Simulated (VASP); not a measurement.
# YAl7 in VASP: further runs, part 2 of 2

VASP 6.6.1. Earlier steps stand in the parts before.

### Step 5. Single point, PBE

Contents of INCAR:

```
SYSTEM = YAl7
PREC = Accurate ; ENCUT = 400
EDIFF = 1E-6 ; ISMEAR = -1
SIGMA = 0.1301 ; LREAL = Auto
LASPH = .TRUE. ; NELM = 120
ALGO = Normal ; ISIF = 2
LWAVE = .FALSE. ; LCHARG = .FALSE.
GGA = PE ; NBANDS = 46
ISYM = -1 ; GGA_COMPAT = .FALSE.
```

Contents of KPOINTS:

```
explicit points
1
Reciprocal
  0.25000000   0.25000000   0.25000000 1
```

Contents of POSCAR:

```
YAl7
1.0
    6.7604440000     -0.0984910000     -0.0055720000
   -0.0984910000      6.7085100000     -0.1408520000
   -0.0055720000     -0.1408520000      6.4081030000
Al Y
14 2
Direct
    0.7163385785      0.2314160298      0.6337847330
    0.6489761293      0.4645188236      0.2908930303
    0.5520850642      0.8641248985      0.3622817764
    0.8631175646      0.7372914149      0.1422096776
    0.8906197608      0.3830969447      0.9724366953
    0.8916598204      0.9781293999      0.8085678103
    0.5653381666      0.0735893144      1.0023565892
    0.4384454344      0.6425212031      1.0120693151
    0.6960111320      0.6399256044      0.7353497557
    0.9211681397      0.1166074302      0.2727638957
    0.2512890082      0.2796998831      0.9607585069
    0.0735446890      0.6410378498      0.7873820465
    0.4111938502      0.4440398191      0.6139754727
    0.2336373166      0.9538168843      0.1736569844
    0.3128832314     -0.0040249978      0.6812617488
    0.1140460767      0.5428454684      0.3271216668
```

Potentials or basis: VASP PAW PBE potentials, release 64 (Al, Y_sv).

The run is started by

```sh
cat potpaw_PBE.64/Al/POTCAR potpaw_PBE.64/Y_sv/POTCAR > POTCAR
mpirun -np 1 vasp_std > vasp.out
```

OUTCAR:

```text
SYSTEM = YAl7
   PREC = Accurate
   ENCUT = 400
   EDIFF = 1E-6
   ISMEAR = -1
   LREAL = Auto
   LASPH = .TRUE.
   NELM = 120
   ISIF = 2
   GGA = PE
   ISYM = -1

 ion  position               nearest neighbor table
   1  0.716  0.231  0.634-   6 2.41  13 2.55   5 2.62  10 2.79   2 2.80   9 2.80   7 2.81   3 3.13
                            15 3.13
   2  0.649  0.465  0.291-   4 2.52  13 2.63   8 2.63   5 2.66   1 2.80   3 2.80  10 3.01   9 3.05
                            16 3.18   7 3.18  16 3.68
[... 221 lines left out ...]
  Total       29.3149740     18.0183331     13.1415653     -5.2997249     -7.0445947     -4.7374310
  in kB      161.7198315     99.4004563     72.4971387    -29.2366153    -38.8624143    -26.1346486
  external PRESSURE =     111.2058088 kB  Pullay stress =       0.0000000 kB

 VOLUME and BASIS-vectors are now :
 -----------------------------------------------------------------------------
  energy-cutoff  :      400.00
  volume of cell :      290.43
      direct lattice vectors                 reciprocal lattice vectors
     6.760444000 -0.098491000 -0.005572000     0.147951123  0.002175850  0.000176473
    -0.098491000  6.708510000 -0.140852000     0.002175850  0.149165221  0.003280588
    -0.005572000 -0.140852000  6.408103000     0.000176473  0.003280588  0.156124685

 POSITION                                       TOTAL-FORCE (eV/Angst)
 -----------------------------------------------------------------------------------
      4.81644      1.39263      4.02477        -0.434032      0.308390     -0.960694
      4.34000      3.01134      1.79503        -0.375592     -1.020379      0.485648
      3.64521      5.69159      2.19675         0.315565     -0.710555     -0.223209
      5.76165      4.84109      0.80264        -1.829794      2.048893     -1.856648
      5.97783      2.34532      6.17255        -0.850568     -0.832085      0.433849
      5.92717      6.36008      5.03865         1.128209     -0.492177      0.259890
[... 8 lines left out ...]
      2.01334      6.55473      4.22357        -0.435529     -0.953489     -1.736126
      0.71571      3.58438      2.01913         1.865685     -1.612250      1.153728
 -----------------------------------------------------------------------------------
    total drift:                                0.003328     -0.001714     -0.002657

  FREE ENERGIE OF THE ION-ELECTRON SYSTEM (eV)
  ---------------------------------------------------
  free  energy   TOTEN  =       -62.6450281872 eV

  energy  without entropy=      -62.2200594283  energy(sigma->0) =      -62.43254381
```

It took 26 s on 1 thread of Intel Xeon Platinum 8488C (Sapphire Rapids), shared host; peak memory 0.29 GiB.

What came out:

* Free energy: -62.6450 eV
* Pressure: 11.1 GPa
* Largest force: 3.316 eV/Å

Forces in eV/Å, atoms in the order of the input:
```
Al  -0.434  0.308 -0.961
Al  -0.376 -1.020  0.486
Al   0.316 -0.711 -0.223
Al  -1.830  2.049 -1.857
Al  -0.851 -0.832  0.434
Al   1.128 -0.492  0.260
Al   1.089  0.418  0.705
Al  -0.683  0.537  0.439
Al   1.101  0.568 -0.824
Al  -0.677  0.845  0.783
Al  -0.139  1.389  0.964
Al   1.252  0.345  0.208
Al  -1.592 -0.363  0.068
Al   0.265 -0.476  0.100
Y   -0.436 -0.953 -1.736
Y    1.866 -1.612  1.154
```

Caveat: the atoms stand as in a frame of molecular dynamics.

### Step 6. Single point, PBE

Contents of INCAR:

```
SYSTEM = YAl7
ALGO = Normal ; EDIFF = 1E-6
ENCUT = 400 ; GGA = PE
GGA_COMPAT = .FALSE. ; ISIF = 2
ISMEAR = -1 ; ISYM = -1
LASPH = .TRUE. ; LCHARG = .FALSE.
LREAL = Auto ; LWAVE = .FALSE.
NBANDS = 46 ; NELM = 120
PREC = Accurate ; SIGMA = 0.1301
```

KPOINTS is that of step 5.

Contents of POSCAR:

```
YAl7
1.0
    6.7604440000     -0.0984910000     -0.0055720000
   -0.0984910000      6.7085100000     -0.1408520000
   -0.0055720000     -0.1408520000      6.4081030000
Al Y
14 2
Direct
    0.7440163695      0.2824350730      0.6664910355
    0.7236533006      0.3830593268      0.3183269477
    0.5881268360      0.8188954837      0.4154171850
    0.8477348960      0.7363470927      0.0968646321
    0.9725519168      0.3952956587      1.0074849364
    0.9559331030      1.0116025393      0.8487912414
    0.6694402655      0.1147491278      1.0135804255
    0.4902608783      0.8068468295      1.0278287854
    0.8276140165      0.6391276085      0.6482223939
    0.9170609560      0.0537621315      0.3928843477
    0.3736146510      0.3340560997      1.0173018833
    0.1737306967      0.6794761526      0.8509261793
    0.4510693418      0.5037667461      0.6634125438
    0.2646272967      1.0439069667      0.2109797373
    0.3333430454      0.1136604033      0.6379154147
    0.2261663034      0.6172010123      0.3348679314
```

Potentials or basis: VASP PAW PBE potentials, release 64 (Al, Y_sv).

The run is started by

```sh
cat potpaw_PBE.64/Al/POTCAR potpaw_PBE.64/Y_sv/POTCAR > POTCAR
mpirun -np 1 vasp_std > vasp.out
```

It took 26 s on 1 thread of Intel Xeon Platinum 8488C (Sapphire Rapids), shared host; peak memory 0.28 GiB.

The run converged. Its results:

```
Free energy   : -62.5105 eV
Pressure      : 12.3 GPa
Largest force : 2.838 eV/Å
```

Forces in eV/Å, atoms in the order of the input:
```
Al   0.283 -1.499  1.457
Al  -0.846  1.585 -1.081
Al  -0.391 -0.082 -0.219
Al   0.261 -0.076  0.653
Al   0.718 -0.478 -0.096
Al   2.170 -0.743 -1.670
Al  -1.238  0.795  0.718
Al  -0.426 -1.635 -0.935
Al   1.102  0.958  0.613
Al   1.231 -0.429  0.291
Al  -0.082  1.193 -0.062
Al  -0.347  0.600 -0.550
Al   1.089  1.494  0.374
Al  -0.760 -0.202 -0.251
Y   -0.672 -1.327  0.787
Y   -2.092 -0.155 -0.030
```

Stress tensor (GPa, compression positive):
```
15.49 -0.57 -6.18
-0.57 14.03 -2.85
-6.18 -2.85  7.49
```

Levels at points of the mesh, in eV from the Fermi level:
| k point | band 30 | band 31 | band 32 | band 33 | band 34 | band 35 |
| --- | --- | --- | --- | --- | --- | --- |
| (0.25, 0.25, 0.25) | -0.84 | -0.61 | -0.11 | 0.16 | 0.31 | 0.58 |

Caveat: the atoms stand as in a frame of molecular dynamics.

### Step 7. The runs side by side

| task | cell | cutoff (eV) | smearing | pressure (GPa) | largest force (eV/Å) |
| --- | --- | --- | --- | --- | --- |
| molecular dynamics | as given, atomic positions A | 520 | fermi-dirac 0.0939 eV | - | - |
| molecular dynamics | as given, atomic positions B | 520 | fermi-dirac 0.05 eV | - | - |
| single point | as given, atomic positions C | 400 | fermi-dirac 0.1301 eV | 11.6 | 3.16 |
| single point | as given, atomic positions D | 400 | fermi-dirac 0.1301 eV | 11.1 | 3.32 |
| single point | as given, atomic positions A | 400 | fermi-dirac 0.1301 eV | 12.3 | 2.84 |

Alike in all rows: level PBE; potentials or basis VASP PAW PBE potentials, release 64 (Al, Y_sv); no spin polarisation; k mesh 1 × 1 × 1, shifted.

Caveats: some runs use coarse meshes; the atoms stand as in a frame of molecular dynamics (at least some runs).

Total energies depend on the potentials used, so only differences within one code and one set of settings carry meaning.
